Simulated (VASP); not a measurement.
Output of a VASP run:

### OSZICAR
```
       N       E                     dE             d eps       ncg     rms          rms(c)
DAV:   1     0.577420092093E+03    0.57742E+03   -0.28122E+04  1496   0.232E+03
DAV:   2     0.600057021284E+01   -0.57142E+03   -0.54774E+03  1682   0.544E+02
DAV:   3    -0.589097980126E+02   -0.64910E+02   -0.64576E+02  1712   0.197E+02
DAV:   4    -0.601938188544E+02   -0.12840E+01   -0.12829E+01  1705   0.298E+01
DAV:   5    -0.602046213950E+02   -0.10803E-01   -0.10802E-01  1719   0.264E+00    0.140E+01
DAV:   6    -0.486936855683E+02    0.11511E+02   -0.39998E+00  1893   0.455E+01    0.995E+00
DAV:   7    -0.450708462451E+02    0.36228E+01   -0.37963E+00  2032   0.214E+01    0.447E+00
DAV:   8    -0.525399152220E+02   -0.74691E+01   -0.23113E+00  1960   0.343E+01    0.150E+00
DAV:   9    -0.446615055857E+02    0.78784E+01   -0.13555E+00  1784   0.243E+01    0.128E+00
DAV:  10    -0.455619121994E+02   -0.90041E+00   -0.53054E-01  1488   0.600E+00    0.511E-01
DAV:  11    -0.455532321640E+02    0.86800E-02   -0.10427E-02  2010   0.224E+00    0.288E-01
DAV:  12    -0.456259780363E+02   -0.72746E-01   -0.11375E-02  1870   0.158E+00    0.177E-01
DAV:  13    -0.456590656957E+02   -0.33088E-01   -0.15334E-02  2055   0.255E+00    0.522E-02
DAV:  14    -0.456658738971E+02   -0.68082E-02   -0.36068E-03  1649   0.561E-01    0.656E-02
DAV:  15    -0.456657771101E+02    0.96787E-04   -0.29897E-04  1705   0.327E-01    0.113E-01
DAV:  16    -0.456663068113E+02   -0.52970E-03   -0.69633E-04  1745   0.450E-01    0.396E-02
DAV:  17    -0.456665400269E+02   -0.23322E-03   -0.99415E-05  1703   0.205E-01    0.122E-02
DAV:  18    -0.456665692789E+02   -0.29252E-04   -0.23044E-05  1740   0.392E-02    0.785E-03
DAV:  19    -0.456665831883E+02   -0.13909E-04   -0.11494E-06  1045   0.444E-02    0.101E-02
DAV:  20    -0.456665842486E+02   -0.10603E-05   -0.86134E-06  1544   0.678E-02    0.137E-02
DAV:  21    -0.456665968378E+02   -0.12589E-04   -0.52055E-06  1676   0.234E-02    0.959E-03
DAV:  22    -0.456666041081E+02   -0.72703E-05   -0.15712E-06  1046   0.300E-02    0.661E-03
DAV:  23    -0.456666053743E+02   -0.12662E-05   -0.45587E-07   856   0.575E-03    0.554E-03
DAV:  24    -0.456666087480E+02   -0.33737E-05   -0.38865E-07   835   0.699E-03    0.333E-03
DAV:  25    -0.456666114197E+02   -0.26717E-05   -0.35853E-07   800   0.884E-03    0.180E-03
DAV:  26    -0.456666120220E+02   -0.60224E-06   -0.25540E-07   793   0.538E-03
   1 F= -.45666612E+02 E0= -.45666612E+02  d E =-.456666E+02
       N       E                     dE             d eps       ncg     rms          rms(c)
DAV:   1    -0.456824286207E+02   -0.15817E-01   -0.26973E-01  1814   0.749E+00    0.959E-01
DAV:   2    -0.456691249829E+02    0.13304E-01   -0.48538E-02  1720   0.261E+00    0.303E-01
DAV:   3    -0.456675115149E+02    0.16135E-02   -0.22569E-03  1883   0.125E+00    0.157E-01
DAV:   4    -0.456661339338E+02    0.13776E-02   -0.87393E-04  2143   0.663E-01    0.229E-02
DAV:   5    -0.456669285858E+02   -0.79465E-03   -0.12910E-03  1488   0.345E-01    0.203E-02
DAV:   6    -0.456673156018E+02   -0.38702E-03   -0.10500E-04  1504   0.113E-01    0.585E-03
DAV:   7    -0.456673265778E+02   -0.10976E-04   -0.13199E-05  1636   0.542E-02    0.236E-03
DAV:   8    -0.456673259787E+02    0.59912E-06   -0.32256E-06  1192   0.290E-02
   2 F= -.45667326E+02 E0= -.45667326E+02  d E =-.713957E-03
```

OUTCAR:
```
------------------------ aborting loop because EDIFF is reached ----------------------------------------
  FORCE on cell =-STRESS in cart. coord.  units (eV):
  Direction    XX          YY          ZZ          XY          YZ          ZX
  --------------------------------------------------------------------------------------
  Total        0.0418098      0.0418098      0.0883945      0.0000000      0.0000000      0.0000000
  in kB        0.9652075      0.9652075      2.0406452      0.0000000      0.0000000      0.0000000
  external PRESSURE =       1.3236867 kB  Pullay stress =       0.0000000 kB
  volume of cell :       69.40
      direct lattice vectors                 reciprocal lattice vectors
     4.705816838  0.000000000  0.000000000     0.212502958  0.000000000  0.000000000
    -0.000000000  4.705816838  0.000000000     0.000000000  0.212502958  0.000000000
     0.000000000  0.000000000  3.133994811     0.000000000  0.000000000  0.319081575
 POSITION                                       TOTAL-FORCE (eV/Angst)
 -----------------------------------------------------------------------------------
      4.70582      0.00000      0.00000         0.000000      0.000000      0.000000
      2.35291      2.35291      1.56700         0.000000      0.000000      0.000000
      1.42676      1.42676      0.00000        -0.004405     -0.004405      0.000000
      3.77967      0.92614      1.56700        -0.004405      0.004405      0.000000
      0.92614      3.77967      1.56700         0.004405     -0.004405      0.000000
      3.27905      3.27905      0.00000         0.004405      0.004405      0.000000
 -----------------------------------------------------------------------------------
    total drift:                               -0.000000      0.000000     -0.000000
  FREE ENERGIE OF THE ION-ELECTRON SYSTEM (eV)
  ---------------------------------------------------
  free  energy   TOTEN  =       -45.6673259787 eV

  energy  without entropy=      -45.6673259787  energy(sigma->0) =      -45.66732598

 reached required accuracy - stopping structural energy minimisation
```
(Selected blocks of OUTCAR.)

POSCAR:
```
ZnF2
1
    4.7138815176     0.0000000000     0.0000000000
    0.0000000000     4.7138815176     0.0000000000
    0.0000000000     0.0000000000     3.1398455168
Zn F
2 4
Direct
  1.0000000000   1.0000000000   0.0000000000
  0.5000000000   0.5000000000   0.5000000000
  0.3031691143   0.3031691143   0.0000000000
  0.8031691143   0.1968308857   0.5000000000
  0.1968308857   0.8031691143   0.5000000000
  0.6968308857   0.6968308857   1.0000000000
```

Q: Write an INCAR and KPOINTS that could have produced this output.

A: This is not unique; one that fits is the input of the run itself, r2SCAN meta-GGA, plane waves, VASP's PBE PAW potentials (set 64).

### KPOINTS
```
kpoints
0
gamma
4 4 6
```

### INCAR
```
SYSTEM = ZnF2
PREC = Accurate
ENCUT = 520
EDIFF = 1E-6
NELM = 100
ALGO = Normal
LREAL = .FALSE.
LASPH = .TRUE.
ISMEAR = 0
SIGMA = 0.05
METAGGA = R2SCAN
LMIXTAU = .TRUE.
LMAXMIX = 4
LWAVE = .FALSE.
LCHARG = .FALSE.
IBRION = 2
ISIF = 3
NSW = 60
EDIFFG = -0.02
```

POTCAR, in this order: Zn F (PBE.64 set). Program: vasp_std.

The compound is ZnF2 in the rutile structure. This run relaxes it. Symmetry was kept, so distortions that lower it aren't found. The start is the result of an earlier pass.
